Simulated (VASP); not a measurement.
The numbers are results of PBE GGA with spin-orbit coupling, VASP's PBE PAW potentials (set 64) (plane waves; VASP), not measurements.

A VASP calculation is set up with these files.

**KPOINTS**
```
kpoints
0
gamma
 8 8 8
0 0 0
```

**INCAR**
```
SYSTEM = Pb
PREC = Accurate; ENCUT = 300; LREAL = .FALSE.
LASPH = .TRUE.
EDIFF = 1E-6; NELM = 100; ALGO = Normal
LMAXMIX = 4
ISMEAR = -1; SIGMA = 0.1
GGA = PE; GGA_COMPAT = .FALSE.
MAGMOM = 3*0.0; LSORBIT = .TRUE.; LNONCOLLINEAR = .TRUE.
ISIF = 2
LWAVE = .FALSE.; LCHARG = .FALSE.; LORBIT = 11
```

File POSCAR:
```
Pb
3.5633980
  0.0000000000   0.7071068121   0.7071068121
  0.7071068121   0.0000000000   0.7071068121
  0.7071068121   0.7071068121   0.0000000000
Pb
1
Direct
  0.0000000000   0.0000000000   0.0000000000
```

POTCAR, in this order: Pb_d (PBE.64 set). Program: vasp_ncl.

What VASP printed:

File OSZICAR:
```
       N       E                     dE             d eps       ncg     rms          rms(c)
DAV:   1     0.121437642894E+03    0.12144E+03   -0.51692E+03  1326   0.103E+03
DAV:   2     0.400774130012E+01   -0.11743E+03   -0.11420E+03  1348   0.329E+02
DAV:   3    -0.390414052727E+01   -0.79119E+01   -0.78619E+01  1538   0.110E+02
DAV:   4    -0.411789948793E+01   -0.21376E+00   -0.21368E+00  1596   0.198E+01
DAV:   5    -0.412832869939E+01   -0.10429E-01   -0.10429E-01  1816   0.367E+00    0.444E-01
DAV:   6    -0.412389596513E+01    0.44327E-02   -0.70624E-03  1640   0.139E+00    0.230E-01
DAV:   7    -0.412225104020E+01    0.16449E-02   -0.24461E-03  1736   0.770E-01    0.224E-01
DAV:   8    -0.412213625621E+01    0.11478E-03   -0.90064E-05  1776   0.110E-01    0.335E-02
DAV:   9    -0.412211368350E+01    0.22573E-04   -0.73569E-05  1508   0.180E-01    0.479E-03
DAV:  10    -0.412211026816E+01    0.34153E-05   -0.18411E-06  1414   0.287E-02    0.175E-03
DAV:  11    -0.412210978150E+01    0.48666E-06   -0.16386E-07   890   0.489E-03
   1 F= -.41221098E+01 E0= -.41161174E+01  d E =-.119847E-01  mag=     0.0000    -0.0000     0.0000
```

**OUTCAR**
```
------------------------ aborting loop because EDIFF is reached ----------------------------------------
  FORCE on cell =-STRESS in cart. coord.  units (eV):
  Direction    XX          YY          ZZ          XY          YZ          ZX
  --------------------------------------------------------------------------------------
  Total       -0.1158128     -0.1158128     -0.1158128      0.0000000      0.0000000     -0.0000000
  in kB       -5.7994818     -5.7994818     -5.7994818      0.0000000      0.0000000     -0.0000000
  external PRESSURE =      -5.7994818 kB  Pullay stress =       0.0000000 kB
  volume of cell :       31.99
      direct lattice vectors                 reciprocal lattice vectors
     0.000000000  2.519703000  2.519703000    -0.198436086  0.198436086  0.198436086
     2.519703000  0.000000000  2.519703000     0.198436086 -0.198436086  0.198436086
     2.519703000  2.519703000  0.000000000     0.198436086  0.198436086 -0.198436086
 POSITION                                       TOTAL-FORCE (eV/Angst)
 -----------------------------------------------------------------------------------
      0.00000      0.00000      0.00000         0.000000      0.000000     -0.000000
 -----------------------------------------------------------------------------------
    total drift:                                0.000000      0.000000      0.000000
  FREE ENERGIE OF THE ION-ELECTRON SYSTEM (eV)
  ---------------------------------------------------
  free  energy   TOTEN  =        -4.1221097815 eV

  energy  without entropy=       -4.1101251176  energy(sigma->0) =       -4.11611745

 total charge

# of ion       s       p       d       tot
------------------------------------------
    1        1.401   0.739   9.800  11.939

 magnetization (x)

# of ion       s       p       d       tot
------------------------------------------
    1        0.000   0.000   0.000   0.000

 magnetization (y)

# of ion       s       p       d       tot
------------------------------------------
    1        0.000   0.000   0.000   0.000

 magnetization (z)

# of ion       s       p       d       tot
------------------------------------------
    1        0.000   0.000  -0.000   0.000

 Ion:    1  E_soc:     -1.1316834
```
(Selected blocks of OUTCAR.)

At this cut-off the stress carries a Pulay error, which pulls relaxed volumes low.

The structure comes from a computed database's Pb entry; how it stands against other phases isn't given here. The cell was not relaxed at this level. The run is one of a series of settings (GGA_COMPAT = .FALSE., LNONCOLLINEAR = .TRUE., LSORBIT = .TRUE., MAGMOM = 0.0 0.0 0.0, program vasp_ncl against the base run), some of them coarse on purpose.
